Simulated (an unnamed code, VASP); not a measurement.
# ZnSe: VASP beside the unnamed code

One calculation is typed for both programs; each brings its own data sets. How far apart do they land? The cell is generated by rule, not measured, and may not be a known phase. The structure shown is the end of the unnamed-code relaxation below.

Calculated with the unnamed code; plane waves, with VASP 6.6.1 beside it; r2SCAN.

The structure was built from a prototype and need not be the compound's stable phase.

## (1) The structure

It takes space group I-4m2 (No. 119, tetragonal). The conventional cell has a = 4.200 Å, b = 4.200 Å, c = 5.326 Å, α = 90.00°, β = 90.00°, γ = 90.00°. Nearest to Zn lie 4 Se at 2.49 Å. Nearest to Se lie 4 Zn at 2.49 Å. Farther neighbours and most contacts between anions are not listed.

## (2) the unnamed code: relaxation, r2SCAN

The unnamed code runs on its default PAW (the set named soft_2) files.

This run makes the geometry at which the two programs are then compared.

Contents of input.yaml:

```yaml
crystal:
  lattice:
    - [4.2, 0.0, 0.0]
    - [0.0, 4.2, 0.0]
    - [0.0, 0.0, 5.6002121266]
  atoms:
    - { symbol: Zn, position: [0.0, 0.0, 0.0] }
    - { symbol: Se, position: [0.5, 0.0, 0.25] }
    - { symbol: Zn, position: [0.5, 0.5, 0.5] }
    - { symbol: Se, position: [0.0, 0.5, 0.75] }
kpoints:
  mp_grid: { grid: [6, 6, 4] }
scf:
  occupations: { method: fixed }
  max_iter: 120
hamiltonian:
  xc: r2scan
output: {}
relax:
  f_tol: 0.01
  max_steps: 40
  cell: { fix: [a, b, angles] }
```

On the command line:

```bash
$ dft run input.yaml --threads 4 --pin off --max-ram 10240MiB --backend cpu --events-out ev --progress --plain --runs-dir out
```

Numbers of over 12 decimals in the logs are rounded to 6 here.

What it wrote:

```text
Engine: dft, aarch64-unknown-linux-gnu
Pseudopotentials: kind: paw
Pseudopotential: Zn, paw, valence charge 12, recommended cutoff 500 eV (meta_gga), Zn.paw
Pseudopotential: Se, paw, valence charge 16, recommended cutoff 500 eV (meta_gga), Se.paw
Functional definition: r2SCAN
  parameter k0 = 0.174
  parameter k1 = 0.065
  parameter a1 = 4.9479
  exchange = r2scan_x(k0 = k0, k1 = k1, a1 = a1)
  correlation = r2scan_c
Crystal: 4 atoms, lattice volume = 98.788 Å³
Basis set: ecut = 500 eV, 2517 PW (Γ), exchange–correlation on 128×128×180 points (64 copies of the dense FFT grid, shifted against one another)
Bands: 34, of which v1, the nominal top of the filled ones, is band 28 counted from 1 (27 counted from 0)
Symmetry: 16 space group operations
Space group: I-4m2 (ITA 119), of the structure as read, at distance tolerance 4.6e-5 Å
k-points: 30 of 144 (time reversal used)
Non-local potential: Zn, projectors of the file, l = 0: 2, l = 1: 2, l = 2: 3, l = 3: 1
Non-local potential: Se, projectors of the file, l = 0: 2, l = 1: 2, l = 2: 3, l = 3: 1
PAW form: soft (Blöchl's): semilocal exchange-correlation on the pseudo side does not see the compensation charge
PAW frozen core: Zn, regenerated for the run's functional (the file was generated under x = pbe(κ = 0.804, μ = 0.219515), c = pbe(β = 0.066725))
PAW frozen core: Se, regenerated for the run's functional (the file was generated under x = pbe(κ = 0.804, μ = 0.219515), c = pbe(β = 0.066725))
PAW one-centre angular grid: Zn, 590 points (default); XC on 261 of its mesh's 2673 points in the sphere
PAW one-centre angular grid: Se, 590 points (default); XC on 160 Gauss nodes
Initial density: superposition of atomic densities (neutral atoms: chi_scale 0, normalization atom), corrected by the library's trained network
Initial wavefunctions: pseudopotential atomic-orbital guess
Functional: x = r2scan, c = r2scan; τ floored in thin density (d = 2e-4 eV/Å³)
SCF iter   1: F=—  HF=-17610.864096 eV  |F-HF|=—  |Δ(HF+E_count)|=         —  Δρ=1.36e-2  dr2=8.35e-2  dr2_τ=8.76e-3  ethr=1.77e-3  ⟨swp⟩=4.9  Hψ=3772  notcnv=0  defer=109
preconditioner: auto → Resta (q_TF=auto, 2.482 Å⁻¹)  ε∞=4.8  [insulator: Δε(μ)=1.386 eV  Ē_g=11.556 eV  n_scr=28 (ndim 8)  ℏωp=22.4 eV  f_vac=0.141  ε∞_Penn≈4.8]
SCF iter   2: F=—  HF=-17610.853014 eV  |F-HF|=—  |Δ(HF+E_count)|=   1.11e-2  Δρ=1.96e-3  dr2=4.09e-3  dr2_τ=3.79e-4  ethr=1.49e-4  ⟨swp⟩=2.1  Hψ=1813  notcnv=0  defer=114
SCF iter   3: F=—  HF=-17610.851000 eV  |F-HF|=—  |Δ(HF+E_count)|=   2.01e-3  Δρ=2.89e-3  dr2=4.25e-3  dr2_τ=1.80e-5  ethr=7.31e-6  ⟨swp⟩=2.1  Hψ=1507  notcnv=0  defer=89
automatic band count: iteration 3 solves 33 bands in place of 34: the levels show a gap, and the empty bands left out lie too high to hold charge; the band table lists the bands solved (type scf.n_extra_bands for more)
SCF iter   4: F=—  HF=-17610.850790 eV  |F-HF|=—  |Δ(HF+E_count)|=   2.10e-4  Δρ=1.06e-3  dr2=7.18e-4  dr2_τ=5.66e-6  ethr=7.31e-6  ⟨swp⟩=3.0  Hψ=1685  notcnv=0  defer=90
SCF iter   5: F=—  HF=-17610.850706 eV  |F-HF|=—  |Δ(HF+E_count)|=   8.34e-5  Δρ=2.27e-4  dr2=5.43e-5  dr2_τ=7.85e-7  ethr=1.28e-6  ⟨swp⟩=3.0  Hψ=1861  notcnv=0  defer=90
SCF iter   6: F=—  HF=-17610.850728 eV  |F-HF|=—  |Δ(HF+E_count)|=   2.21e-5  Δρ=8.98e-5  dr2=6.98e-6  dr2_τ=4.04e-8  ethr=9.69e-8  ⟨swp⟩=2.0  Hψ=1153  notcnv=0  defer=29
SCF iter   7: F=—  HF=-17610.850730 eV  |F-HF|=—  |Δ(HF+E_count)|=   1.33e-6  Δρ=9.90e-6  dr2=1.57e-7  dr2_τ=4.71e-9  ethr=1.25e-8  ⟨swp⟩=2.0  Hψ=1501  notcnv=0  defer=29
SCF iter   8: F=-17610.850730 eV  HF=-17610.850730 eV  |F-HF|=1.20e-8  |Δ(HF+E_count)|=   5.21e-8  Δρ=4.12e-6  dr2=2.04e-8  dr2_τ=2.81e-10  ethr=1.79e-10  ⟨swp⟩=4.0  Hψ=3295  notcnv=0
SCF 1 converged in 8 iterations: F = -17610.850730 eV  dr2 = 2.04e-8
  greatest PAW one-centre occupation: 1.000 electrons in one spin orbital (limit 2), on the Se atom at site 3 (counted from 0), in its partial waves of l = 2
relax step   1: F+E_penalty+E_count = -17610.85072973 eV  Δ(F+E_penalty+E_count) = +0.000e0 eV  max|allowed force component| = 2.147e-17 eV/Å  Δτ_max = 0.0000 Å  P = -4.560 GPa  Ω = 98.788 Å³  fix = [a, b, alpha, beta, gamma]  reactions: a -5.235, b -5.235 GPa  (8 SCF iters, dr2 threshold 1.00e-7 eV, accepted)
[...]
relax step   2: F+E_penalty+E_count = -17610.89756284 eV  Δ(F+E_penalty+E_count) = -4.683e-2 eV  max|allowed force component| = 2.667e-17 eV/Å  Δτ_max = 0.0000 Å  P = -2.795 GPa  Ω = 95.056 Å³  energy of the carried Pulay correction = +5.299e-4 eV  fix = [a, b, alpha, beta, gamma]  reactions: a -3.825, b -3.825 GPa  (7 SCF iters, dr2 threshold 4.00e-7 eV, accepted)
[...]
relax step   3: F+E_penalty+E_count = -17610.90015981 eV  Δ(F+E_penalty+E_count) = -2.597e-3 eV  max|allowed force component| = 7.633e-17 eV/Å  Δτ_max = 0.0000 Å  P = -2.204 GPa  Ω = 93.946 Å³  energy of the carried Pulay correction = +6.915e-4 eV  fix = [a, b, alpha, beta, gamma]  reactions: a -3.324, b -3.324 GPa  (6 SCF iters, dr2 threshold 4.00e-7 eV, accepted)
[...]
relax step   4: F+E_penalty+E_count = -17610.89967954 eV  Δ(F+E_penalty+E_count) = +4.803e-4 eV  max|allowed force component| = 6.592e-17 eV/Å  Δτ_max = 0.0000 Å  P = -2.212 GPa  Ω = 93.946 Å³  fix = [a, b, alpha, beta, gamma]  reactions: a -3.329, b -3.329 GPa  stress off target by 2.29e-2 GPa on what of the cell is left free  SCF on the basis re-selected at this cell (its energy is not comparable with the rows above)  (7 SCF iters)
basis re-selected at this cell: Δ(F+E_penalty+E_count) = +4.803e-4 eV, ΔP = -0.007 GPa vs the last step (what re-selecting the basis moved, of the pressure what is left beyond the Pulay correction that the steps carried, after the strain that the cell walked since its last selection, with what the two solves' SCF thresholds leave and, on support functions, any second-order correction that the steps lacked; it is no measure of the basis error at this ecutwfc). The dense FFT grid was sized anew with the basis: this SCF ran on 32×32×40 points, the steps before it on 32×32×45, so part of this shift can come from that change (see relax.cell in the input reference). [rest of the remark cut]
SCF converged after 7 iterations
Free energy (F): -17610.899680 eV
Harris-Foulkes:  -17610.899680 eV  (|F-HF|=3.64e-12)
Internal energy: -17610.899680 eV  (E = F + TS)
E sigma→0 (E₀):  -17610.899680 eV
Fermi energy:    6.242730 eV
--- Per-component energies (eV) ---
  E_band       = -817.873865
  E_kinetic    = 497.338884
  E_local      = -8872.018799  (includes V_loc(G=0)·N_el)
  E_nonlocal   = 46.764887
  E_hartree    = 4110.564346
  E_xc         = -443.271365
  E_vxc        = -316.893494  (∫ρ·V_xc dr)
  E_paw        = -7552.084742  (= ΣΔE_a)
  E_vpaw       = -410.271281  (= ΣTr[D̂ρ^β])
  E_aug_tail   = -0.000520  (compensation charges beyond the density's cutoff)
  E_vtau       = 16.077770  (kinetic-family band-sum trace: ∫τ·v_τ [+ j·A + Jᵃ·Aᵃ] dr)
  E_ewald      = -5394.297593
  E_core_change = -3.894778  (= ΣΔE_core)
  E_smearing   = -0.000000  (= −TS)
  E_closure    = 0.000000  (closes the sum)
  Σ components = -17610.899680   (vs F -17610.899680, Δ=0.00e0)
--- Forces (eV/Å), atoms counted from 1 ---
  atom   1  Zn     0.00000000     0.00000000    -0.00000000
  atom   2  Se    -0.00000000    -0.00000000     0.00000000
  atom   3  Zn     0.00000000     0.00000000    -0.00000000
  atom   4  Se     0.00000000    -0.00000000     0.00000000
  max |Σ_I F_I| component: 1.87e-16 eV/Å
--- Stress (GPa, compression-positive) ---
       -3.328689       0.000000      -0.000000
        0.000000      -3.328689      -0.000000
       -0.000000      -0.000000       0.022852
  P = ⅓ Tr σ = -2.2115 GPa (-22.115 kbar)
--- Relaxed structure (3 steps of the walk, 3 accepted, 1 SCFs on fresh bases) ---
  F+E_penalty+E_count = -17610.89967954 eV   max|allowed force component| = 6.592e-17 eV/Å   (the final SCF, on the basis selected at the relaxed cell)
  cell:  # Å, volume = 93.9458 Å³
    - [4.2, 0.0, 0]
    - [0.0, 4.2, 0]
    - [0, 0, 5.325724]
  atoms:
    - { symbol: Zn, position: [0, 0, 0] }
    - { symbol: Se, position: [0.5, 0, 0.250000] }
    - { symbol: Zn, position: [0.5, 0.5, 0.500000] }
    - { symbol: Se, position: [0, 0.5, 0.75] }
```

Elapsed: 16 s, on 4 threads of Arm Neoverse V2, shared host; peak memory 0.58 GiB.

## (3) VASP: single point, r2SCAN

The same cell, functional and mesh now go to VASP, with its own data sets.

Lines of VASP's logs that name or quote its potential files are left out.

Contents of INCAR:

```
SYSTEM = ZnSe
PREC = Accurate
ENCUT = 550
EDIFF = 1E-06
NELM = 120
ISMEAR = 0
SIGMA = 0.01
LREAL = .FALSE.
ALGO = Normal
METAGGA = R2SCAN
LASPH = .TRUE.
NBANDS = 24
LORBIT = 11
LWAVE = .FALSE.
LCHARG = .FALSE.
ISIF = 2
GGA_COMPAT = .FALSE.
EFERMI = MIDGAP
LMIXTAU = .TRUE.
KPAR = 2
```

Contents of POSCAR:

```
ZnSe
1.0
    4.2000000000      0.0000000000      0.0000000000
    0.0000000000      4.2000000000      0.0000000000
    0.0000000000      0.0000000000      5.3257236474
Zn Se
2 2
Direct
    0.0000000000      0.0000000000      0.0000000000
    0.5000000000      0.5000000000      0.5000000000
    0.5000000000      0.0000000000      0.2500000000
    0.0000000000      0.5000000000      0.7500000000
```

Contents of KPOINTS:

```
Automatic mesh
0
Gamma
6 6 4
0 0 0
```

PAW data sets: Zn and Se (PBE family, release 64).

On the command line:

```bash
$ mpirun -np 2 vasp_std
```

What it wrote:

```text
[banner, memory and clock lines left out]
running    2 mpi-ranks, on    1 nodes
 distrk:  each k-point on    1 cores,    2 groups
 distr:  one band on    1 cores,    1 groups

 POSCAR found type information on POSCAR ZnSe
 POSCAR found :  2 types and       4 ions
|                                                                             |
|               ----> ADVICE to this user running VASP <----                  |
|                                                                             |
|     You enforced a specific xc type in the INCAR file but a different       |
|     [... a line on the potential file left out ...]
|     I HOPE YOU KNOW WHAT YOU ARE DOING!                                     |
|                                                                             |

 LDA part: xc-table for (None), standard interpolation
 POSCAR, INCAR and KPOINTS ok, starting setup
 FFT: planning ... GRIDC
 FFT: planning ... GRID_SOFT
 FFT: planning ... GRID
 WAVECAR not read
 entering main loop
       N       E                     dE             d eps       ncg     rms          rms(c)
DAV:   1     0.190246878871E+03    0.19025E+03   -0.18147E+04  1440   0.180E+03
DAV:   2    -0.339529184884E+02   -0.22420E+03   -0.21714E+03  1504   0.363E+02
DAV:   3    -0.549907204427E+02   -0.21038E+02   -0.20928E+02  1816   0.110E+02
DAV:   4    -0.553287171971E+02   -0.33800E+00   -0.33786E+00  1560   0.143E+01
DAV:   5    -0.553308334777E+02   -0.21163E-02   -0.21162E-02  1824   0.106E+00    0.666E+00
DAV:   6    -0.513268396422E+02    0.40040E+01   -0.33831E+00  1688   0.420E+01    0.624E+00
DAV:   7    -0.493616886598E+02    0.19652E+01   -0.91669E-01  1456   0.117E+01    0.302E+00
DAV:   8    -0.495788825049E+02   -0.21719E+00   -0.72265E-01  1544   0.589E+00    0.835E-01
DAV:   9    -0.497185056521E+02   -0.13962E+00   -0.14644E-01  1472   0.316E+00    0.548E-01
DAV:  10    -0.496417780502E+02    0.76728E-01   -0.52292E-02  1480   0.214E+00    0.242E-01
DAV:  11    -0.497159202580E+02   -0.74142E-01   -0.55974E-02  1440   0.204E+00    0.100E-01
DAV:  12    -0.497185112601E+02   -0.25910E-02   -0.63292E-03  1656   0.613E-01    0.668E-02
DAV:  13    -0.497193264590E+02   -0.81520E-03   -0.19042E-03  1720   0.400E-01    0.596E-02
DAV:  14    -0.497194838790E+02   -0.15742E-03   -0.16430E-03  1504   0.391E-01    0.345E-02
DAV:  15    -0.497200916761E+02   -0.60780E-03   -0.22513E-04  1568   0.123E-01    0.104E-02
DAV:  16    -0.497202252793E+02   -0.13360E-03   -0.10940E-04  1544   0.913E-02    0.373E-03
DAV:  17    -0.497202256494E+02   -0.37013E-06   -0.73155E-06  1600   0.313E-02
   1 F= -.49720226E+02 E0= -.49720226E+02  d E =0.000000E+00
```

From OUTCAR (step 3):

```text
ion  position               nearest neighbor table
   1  0.000  0.000  0.000-   3 2.49   4 2.49   4 2.49   3 2.49
   2  0.500  0.500  0.500-   3 2.49   4 2.49   3 2.49   4 2.49
   3  0.500  0.000  0.250-   1 2.49   2 2.49   2 2.49   1 2.49
   4  0.000  0.500  0.750-   1 2.49   2 2.49   1 2.49   2 2.49

  LATTYP: Found a simple tetragonal cell.
 ALAT       =     4.2000000000
 C/A-ratio  =     1.2680294399

 Subroutine GETGRP returns: Found  8 space group operations
 (whereof  8 operations were pure point group operations)

The static configuration has the point symmetry D_2d.

 Found     30 irreducible k-points:

   k-points           NKPTS =     30   k-points in BZ     NKDIM =     30   number of bands    NBANDS=     24

   dimension x,y,z NGX =    32 NGY =   32 NGZ =   42
   dimension x,y,z NGXF=    64 NGYF=   64 NGZF=   84

   ENCUT  =  550.0 eV  40.42 Ry    6.36 a.u.   8.03  8.03 10.18*2*pi/ulx,y,z

   NELECT =      36.0000    total number of electrons

 k-points in reciprocal lattice and weights: Automatic mesh
   0.00000000  0.00000000  0.00000000       0.007
   0.16666667  0.00000000  0.00000000       0.028
   0.33333333  0.00000000  0.00000000       0.028
   0.50000000  0.00000000  0.00000000       0.014
   0.16666667  0.16666667  0.00000000       0.028
   0.33333333  0.16666667  0.00000000       0.056
   0.50000000  0.16666667  0.00000000       0.028
   0.33333333  0.33333333  0.00000000       0.028
   0.50000000  0.33333333  0.00000000       0.028
[...]
0.50000000  0.33333333  0.50000000       0.028
   0.50000000  0.50000000  0.50000000       0.007

 average (electrostatic) potential at core
       1 -42.8727       2 -42.8727       3 -60.6054       4 -60.6054

 E-fermi :   1.9744

 k-point     1 :       0.0000    0.0000    0.0000
  band No.  band energies     occupation
    ...
     14      -1.4341      2.00000
     15      -1.4341      2.00000
     16       0.9113      2.00000
     17       0.9113      2.00000
     18       1.2341      2.00000
     19       2.7147      0.00000
     20       4.1775      0.00000
     21       4.2049      0.00000
     22       7.3837      0.00000
     23       7.4571      0.00000
    ...

 k-point     2 :       0.1667    0.0000    0.0000
  band No.  band energies     occupation
    ...
     14      -1.7728      2.00000
     15      -1.2573      2.00000
     16      -0.3030      2.00000
     17       0.7926      2.00000
     18       0.8446      2.00000
     19       3.8155      0.00000
     20       4.3615      0.00000
     21       5.3217      0.00000
     22       7.2449      0.00000
     23       7.6156      0.00000
    ...

 k-point     3 :       0.3333    0.0000    0.0000
  band No.  band energies     occupation
    ...
     14      -1.8274      2.00000
     15      -1.7755      2.00000
     16      -0.7828      2.00000
     17      -0.0978      2.00000
     18       0.4224      2.00000
     19       4.8196      0.00000
     20       4.9429      0.00000
     21       7.3694      0.00000
     22       7.4388      0.00000
     23       8.0605      0.00000
    ...

  Total       -1.9373390     -1.9373390      0.0862948      0.0000000      0.0000000      0.0000000
  in kB      -33.0399206    -33.0399206      1.4716962      0.0000000      0.0000000      0.0000000
  external PRESSURE =     -21.5360484 kB  Pullay stress =       0.0000000 kB

  energy-cutoff  :      550.00
  volume of cell :       93.95
      direct lattice vectors                 reciprocal lattice vectors
     4.200000000  0.000000000  0.000000000     0.238095238  0.000000000  0.000000000
     0.000000000  4.200000000  0.000000000     0.000000000  0.238095238  0.000000000
     0.000000000  0.000000000  5.325723647     0.000000000  0.000000000  0.187767910

 POSITION                                       TOTAL-FORCE (eV/Angst)
 -----------------------------------------------------------------------------------
      0.00000      0.00000      0.00000         0.000000     -0.000000      0.000000
      2.10000      2.10000      2.66286        -0.000000     -0.000000      0.000000
      2.10000      0.00000      1.33143         0.000000      0.000000     -0.000000
      0.00000      2.10000      3.99429         0.000000      0.000000     -0.000000
 -----------------------------------------------------------------------------------
    total drift:                                0.000000      0.000000     -0.000000

  FREE ENERGIE OF THE ION-ELECTRON SYSTEM (eV)
  ---------------------------------------------------
  free  energy   TOTEN  =       -49.7202256494 eV

  energy  without entropy=      -49.7202256494  energy(sigma->0) =      -49.72022565

 total charge
# of ion       s       p       d       tot
------------------------------------------
    1        0.501   0.412   9.801  10.714
    2        0.501   0.412   9.801  10.714
    3        1.433   2.462   0.027   3.921
    4        1.433   2.462   0.027   3.921
--------------------------------------------------
tot          3.868   5.747  19.655  29.270

[... 3 further parts left out ...]
```

The run ends at a pressure of -2.15 GPa.

## (4) Side by side

Known differences besides the potentials themselves: VASP keeps PBE cores, the unnamed code makes them for the functional; fixed occupations in the unnamed code, narrow Gaussian smearing in VASP; the data sets hold 56 valence electrons in the unnamed code (on its default PAW (the set named soft_2) files) and 36 in VASP; the cutoff is 500 eV in the unnamed code and 550 eV in VASP; the unnamed code's pressure holds a Pulay correction, VASP's none. Total energies have different zeros and are not compared.

Compared:

```tsv
quantity	unnamed code	VASP	difference
pressure (GPa)	-2.21	-2.15	-0.06
gap on the k mesh (eV)	1.479	1.481	-0.001
```

A gap on the mesh is an upper bound, since the band edges may lie between its points.

## (5) Results

```
difference in gap on the k mesh (single point, r2SCAN) : -0.0014 eV
```

What this shows: The difference in gap on the k mesh is -0.0014 eV (single point, r2SCAN), within the 0.08 eV picked in this series as the mark of a large difference. The data sets hold unlike numbers of valence electrons (56 in the unnamed code and 36 in VASP), so part of the differences may come from the potentials. Such differences can come from data sets, numerical settings and the points named under the comparisons, not from the functional's error against experiment.

[Lines on the potential files, build, host, timing and source positions are cut from VASP's logs without a mark.]

[Logs are printed without paths, hosts, clocks, repeated set-up lines and the standing remarks that a program may print on its own settings, such as how far it seeks lower states.]

[Hosts, paths, dates, database ids (printed as entryN), source tags and the programs' standing remarks are cut or masked in the printed files.]

[VASP runs that did not converge can be left out without a line of their own.]
